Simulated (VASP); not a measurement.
OSZICAR of a VASP run on HgSe (zinc blende):

File OSZICAR:
```
       N       E                     dE             d eps       ncg     rms          rms(c)
DAV:   1     0.115419244055E+03    0.11542E+03   -0.86539E+03  1230   0.123E+03
DAV:   2     0.646195572884E+00   -0.11477E+03   -0.10900E+03  1342   0.282E+02
DAV:   3    -0.427282705159E+01   -0.49190E+01   -0.49003E+01  1507   0.603E+01
DAV:   4    -0.429908757500E+01   -0.26261E-01   -0.26257E-01  1297   0.450E+00
DAV:   5    -0.429923769566E+01   -0.15012E-03   -0.15012E-03  1487   0.319E-01    0.870E+00
DAV:   6    -0.400223540952E+01    0.29700E+00   -0.61752E-01  1770   0.123E+01    0.658E+00
DAV:   7    -0.399103063897E+01    0.11205E-01   -0.14414E-01  1317   0.320E+00    0.277E+00
DAV:   8    -0.399008981820E+01    0.94082E-03   -0.19114E-02  1272   0.204E+00    0.242E-01
DAV:   9    -0.398989920146E+01    0.19062E-03   -0.23302E-03  1402   0.785E-01    0.101E-01
DAV:  10    -0.398990106574E+01   -0.18643E-05   -0.20058E-04  1287   0.215E-01    0.323E-02
DAV:  11    -0.398991677385E+01   -0.15708E-04   -0.52438E-05  1247   0.844E-02    0.163E-02
DAV:  12    -0.398991459890E+01    0.21750E-05   -0.13949E-05  1442   0.608E-02    0.542E-03
DAV:  13    -0.398991487520E+01   -0.27630E-06   -0.15147E-06  1227   0.829E-03    0.239E-03
DAV:  14    -0.398991480709E+01    0.68107E-07   -0.17628E-07  1111   0.522E-03
   1 F= -.46702548E+01 E0= -.46703262E+01  d E =0.214086E-03
```

Q: Which electronic solver shows in the log?

A: It is blocked Davidson (ALGO = Normal, or the opening steps of other solvers). The INCAR had ALGO = Normal.

Q: Can the final energy be trusted as converged?

A: The calculation finished and met its thresholds. It stopped with EDIFF = 1E-7, NELM = 100 (PBE GGA with D3 dispersion (Becke-Johnson damping), plane waves, VASP's PBE PAW potentials (set 64)).

The compound is HgSe in the zinc blende structure. This cell is one point of a volume scan, at 0.94 of the reference volume.
